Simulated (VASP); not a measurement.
Calculation: PBEsol GGA, VASP's PBE PAW potentials (set 64) (plane waves; VASP). For the alloy's cell: Settings: 400 eV cut-off, 8×8×2 Γ-centred mesh, tetrahedra with Blöchl corrections, potentials Zn S Cd.

```
end member         E (eV/atom)  V (Å³/atom)  gap (eV)
-----------------  -----------  -----------  --------
CdS (zinc blende)      -3.4060        24.72      1.01
ZnS (zinc blende)      -3.7936        19.20      2.09
```

An ordered cell with a fraction 0.75 of the second end member relaxes to

```cif
data_CdS4Zn3
_chemical_formula_sum 'Zn3 S4 Cd1'
_space_group_name_H-M_alt 'P 1'
_space_group_IT_number 1
_cell_length_a 3.85581
_cell_length_b 3.85581
_cell_length_c 15.52328
_cell_angle_alpha 60.213
_cell_angle_beta 60.213
_cell_angle_gamma 60.000
loop_
_space_group_symop_operation_xyz
  'x, y, z'
loop_
_atom_site_label
_atom_site_type_symbol
_atom_site_fract_x
_atom_site_fract_y
_atom_site_fract_z
_atom_site_occupancy
Zn1 Zn 0.98596 0.98596 0.01053 1
Zn2 Zn 0.99983 0.99983 0.25012 1
Zn3 Zn 0.01272 0.01272 0.49046 1
S1 S 0.24281 0.24281 0.06790 1
S2 S 0.25569 0.25569 0.30823 1
S3 S 0.26884 0.26884 0.54837 1
S4 S 0.22789 0.22789 0.82908 1
Cd1 Cd 0.00626 0.00626 0.74530 1
```

**Question.** Estimate the mixing energy, the deviation from a linear volume and the gap.

**Answer.** Its energy is -3.6737 eV/atom, so the mixing energy is 23 meV/atom. The volume of 20.46 Å³/atom lies -0.6 % from the linear mean. The gap is 1.49 eV against a linear mean of 1.82 eV, a bowing parameter of 1.8 eV for this ordering.
